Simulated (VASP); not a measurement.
# LiGa3 (Pm-3m) in VASP: a series of runs, part 2 of 2

VASP 6.6.1.

**5. Single point, PBEsol+D4**

This run uses another cell than the first one, of 15.57 Å³/atom, 1.414 times its volume.

Input file INCAR:

```
  PREC = Accurate
  ENCUT = 520
  EDIFF = 1E-6
  ISMEAR = 0
  SIGMA = 0.05
  LREAL = F
  LASPH = T
  NELM = 100
  ALGO = Normal
  ISIF = 2
  LWAVE = F
  LCHARG = T
  GGA = PS
  IVDW = 13
  LELF = T
  LVHAR = T
  NBANDS = 29
```

Input file KPOINTS:

```
Automatic mesh
0
Gamma
  6 6 6
```

Input file POSCAR:

```
LiGa3
1.0
    3.9638611513      0.0000000000      0.0000000000
    0.0000000000      3.9638611513      0.0000000000
    0.0000000000      0.0000000000      3.9638611513
Li Ga
1 3
Direct
    0.0000000000      0.0000000000      0.0000000000
    0.0000000000      0.5000000000      0.5000000000
    0.5000000000      0.0000000000      0.5000000000
    0.5000000000      0.5000000000      0.0000000000
```

Potentials or basis: VASP PAW PBE potentials, release 64 (Li_sv, Ga_d).

Run with:

```
cat potpaw_PBE.64/Li_sv/POTCAR potpaw_PBE.64/Ga_d/POTCAR > POTCAR
mpirun -np 1 vasp_std > vasp.out
```

OUTCAR:

```text
PREC = Accurate
   ENCUT = 520
   EDIFF = 1E-6
   ISMEAR = 0
   LREAL = F
   LASPH = T
   NELM = 100
   ISIF = 2
   GGA = PS
   IVDW = 13

 ion  position               nearest neighbor table
   1  0.000  0.000  0.000-
   2  0.000  0.500  0.500-   3 2.80   4 2.80   4 2.80   3 2.80   3 2.80   4 2.80   4 2.80   3 2.80

   3  0.500  0.000  0.500-   2 2.80   4 2.80   4 2.80   2 2.80   4 2.80   4 2.80   2 2.80   2 2.80

   4  0.500  0.500  0.000-   2 2.80   3 2.80   2 2.80   3 2.80   3 2.80   3 2.80   2 2.80   2 2.80

  LATTYP: Found a simple cubic cell.
 ALAT       =     3.9638611513

  Lattice vectors:

 A1 = (   3.9638611513,   0.0000000000,   0.0000000000)
 A2 = (   0.0000000000,   3.9638611513,   0.0000000000)
 A3 = (   0.0000000000,   0.0000000000,   3.9638611513)

Analysis of symmetry for initial positions (statically):
=====================================================================
 Subroutine PRICEL returns:
 Original cell was already a primitive cell.

[... 165 lines left out ...]
  free energy    TOTEN  =       -12.69050414 eV

  energy without entropy =      -12.68322722  energy(sigma->0) =      -12.68686568

 E-fermi :   5.8465     XC(G=0): -11.1103

 val. band max:        5.8181256912   @ k =   0.3333   0.1667   0.1667
 cond. band min:       5.8512603181   @ k =   0.5000   0.1667   0.1667
 fundamental gap:      0.0331346269
 Fermi energy:         5.8464768156

 k-point     1 :       0.0000    0.0000    0.0000
  band No.  band energies     occupation
      1     -39.9226      2.00000
      2      -9.4240      2.00000
      3      -9.3874      2.00000
      4      -9.3874      2.00000
      5      -9.3874      2.00000
      6      -9.2429      2.00000
[... 629 lines left out ...]
     28      18.0874      0.00000
     29      18.0875      0.00000

------------------------ aborting loop because EDIFF is reached ----------------------------------------

  DFT-D4 for vdW energy calculation

  Edisp (eV):   -0.86677

  FORCE on cell =-STRESS in cart. coord.  units (eV):
  Direction    XX          YY          ZZ          XY          YZ          ZX
  --------------------------------------------------------------------------------------
  -------------------------------------------------------------------------------------
  Total      -0.02370    -0.02370    -0.02370     0.00000     0.00000    -0.00000
  in kB      -0.60968    -0.60968    -0.60968     0.00000     0.00000    -0.00000
  external pressure =       -0.61 kB  Pullay stress =        0.00 kB

 VOLUME and BASIS-vectors are now :
 -----------------------------------------------------------------------------
  energy-cutoff  :      520.00
  volume of cell :       62.28
      direct lattice vectors                 reciprocal lattice vectors
     3.963861151  0.000000000  0.000000000     0.252279271  0.000000000  0.000000000
     0.000000000  3.963861151  0.000000000     0.000000000  0.252279271  0.000000000
     0.000000000  0.000000000  3.963861151     0.000000000  0.000000000  0.252279271

 POSITION                                       TOTAL-FORCE (eV/Angst)
 -----------------------------------------------------------------------------------
      0.00000      0.00000      0.00000         0.000000      0.000000      0.000000
      0.00000      1.98193      1.98193         0.000000      0.000000      0.000000
      1.98193      0.00000      1.98193         0.000000      0.000000      0.000000
      1.98193      1.98193      0.00000         0.000000      0.000000      0.000000
 -----------------------------------------------------------------------------------
    total drift:                                0.000000      0.000000     -0.000000

  FREE ENERGIE OF THE ION-ELECTRON SYSTEM (eV)
  ---------------------------------------------------
  free  energy   TOTEN  =       -13.5572739917 eV

  energy  without entropy=      -13.5499970751  energy(sigma->0) =      -13.55363553
```

stdout:

```text
POSCAR found type information on POSCAR LiGa
 POSCAR found :  2 types and       4 ions
 scaLAPACK will be used
 -----------------------------------------------------------------------------
|                                                                             |
|                                                                             |
|     You enforced a specific xc type in the INCAR file but a different       |
|     I HOPE YOU KNOW WHAT YOU ARE DOING!                                     |
|                                                                             |
 -----------------------------------------------------------------------------

 LDA part: xc-table for (Slater+PW92), standard interpolation
 POSCAR, INCAR and KPOINTS ok, starting setup
 FFT: planning ... GRIDC
 FFT: planning ... GRID_SOFT
 FFT: planning ... GRID
 WAVECAR not read
 entering main loop
```

Wall time 18 s (1 thread of AMD EPYC 9R45 (Zen 5), shared host); peak memory 0.15 GiB.

Results:

```
Free energy                : -13.5573 eV
Band gap on the k mesh     : zero (band 21 reaches 8.22 eV, above the bottom of band 22 at 2.25 eV)
Dispersion energy per atom : -0.217 eV
```

Caveat: the cutoff is under 1.25 times the usual one of these potentials, so pressure, stress and relaxed cells hold a basis-set (Pulay) error; the PAW data sets were made with another functional, which shifts forces and pressure a little; pairwise dispersion overbinds metals, which lowers pressure and volume.

**6. Overview**

| cell | gap on the mesh (eV) |
| --- | --- |
| a = 3.531 Å, 4 atoms | none |
| a = 3.615 Å, 4 atoms | none |
| a = 3.738 Å, 4 atoms | none |
| a = 3.964 Å, 4 atoms | none |

Alike in all rows: task single point; level PBEsol+D4; potentials or basis VASP PAW PBE potentials, release 64 (Li_sv, Ga_d); no spin polarisation; k mesh 6 × 6 × 6; cutoff (eV) 520; smearing gaussian 0.05 eV.

Caveats: the cutoff is under 1.25 times the usual one of these potentials, so pressure, stress and relaxed cells hold a basis-set (Pulay) error; the PAW data sets were made with another functional, which shifts forces and pressure a little; pairwise dispersion overbinds metals, which lowers pressure and volume.

Absolute energies hang on the potentials; compare differences alone.
